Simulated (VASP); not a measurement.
VASP runs on GeS (space group Pnma) share one base input (LDA (Ceperley-Alder, Perdew-Zunger), plane waves, VASP's LDA PAW potentials (set 64)) and change the settings named in each case.

**POSCAR**
```
GeS
1
   10.8594490000     0.0000000000     0.0000000000
    0.0000000000     3.6294430000     0.0000000000
    0.0000000000     0.0000000000     4.5561490000
Ge S
4 4
Direct
  0.8722500000   0.2500000000   0.3668900000
  0.1277500000   0.7500000000   0.6331100000
  0.6277500000   0.7500000000   0.8668900000
  0.3722500000   0.2500000000   0.1331100000
  0.6548300000   0.2500000000   0.5147900000
  0.3451700000   0.7500000000   0.4852100000
  0.8451700000   0.7500000000   0.0147900000
  0.1548300000   0.2500000000   0.9852100000
```

**INCAR**
```
ALGO=Normal
EDIFF=1E-6
ENCUT=300
ISIF=2
ISMEAR=-1
LASPH=.True.
LCHARG=.False.
LMAXMIX=4
LREAL=.False.
LWAVE=.False.
NELM=100
PREC=Accurate
SIGMA=0.05
SYSTEM=GeS
```

**KPOINTS**
```
Automatic mesh
0
Gamma
2 5 4
0 0 0
```

POTCAR, in this order: Ge_d S (LDA.64 set). Program: vasp_std.

```json
[
 {"change": "base run", "E(σ→0) (eV/atom)": "-5.1815", "pressure (GPa)": "-4.91", "−TS (eV)": "0.0000"},
 {"change": "EDIFF = 1E-09, ENCUT = 420, KPOINTS 3×7×6 Γ-centred mesh", "E(σ→0) (eV/atom)": "-5.1846", "pressure (GPa)": "___", "−TS (eV)": "0.0000"},
 {"change": "ENCUT = 210, SIGMA = 0.2, KPOINTS 4×4×4 Γ-centred mesh shifted by (0.5, 0.5, 0.5)", "E(σ→0) (eV/atom)": "-4.6933", "pressure (GPa)": "-55.97", "−TS (eV)": "-0.0370"},
 {"change": "EDIFF = 1E-04, ENCUT = 180, KPOINTS 6×6×6 Γ-centred mesh shifted by (0.5, 0.5, 0.5)", "E(σ→0) (eV/atom)": "-2.5997", "pressure (GPa)": "-171.79", "−TS (eV)": "0.0000"},
 {"change": "ENCUT = 180, KPOINTS 3×3×3 Γ-centred mesh shifted by (0.5, 0.5, 0.5)", "E(σ→0) (eV/atom)": "-2.6332", "pressure (GPa)": "-170.67", "−TS (eV)": "0.0000"},
 {"change": "KPOINTS 4×4×4 Γ-centred mesh shifted by (0.5, 0.5, 0.5)", "E(σ→0) (eV/atom)": "-5.1865", "pressure (GPa)": "-5.02", "−TS (eV)": "0.0000"},
 {"change": "AEXX = 0.25, GGA = PE, HFSCREEN = 0.2, ISYM = 3, LHFCALC = .TRUE., PRECFOCK = Fast, KPOINTS 3×3×3 Γ-centred mesh, POTCAR Ge_d S (PBE.64 set)", "E(σ→0) (eV/atom)": "-5.4998", "pressure (GPa)": "-2.18", "−TS (eV)": "0.0000"}
]
```

Question: Some entries are withheld; supply them.

Answer: 
- EDIFF = 1E-09, ENCUT = 420, KPOINTS 3×7×6 Γ-centred mesh, pressure (GPa): -4.29

Energies of different potentials or functionals have different zeros.  The large negative pressures at 180 and 210 eV are mostly Pulay error from the too small basis, not real stress; at 300 eV a small part of it can remain.

Left out are runs that ran out of time, are held back, or changed the cell or the kind of run, fixed moments of cells without a moment, rows past the twelfth, gaps on odd meshes, pressures of charged cells and columns that move by less than the noise.

The structure comes from a computed database's GeS entry. The cell was not relaxed at this level, its lattice was scaled by up to 2.5 %.
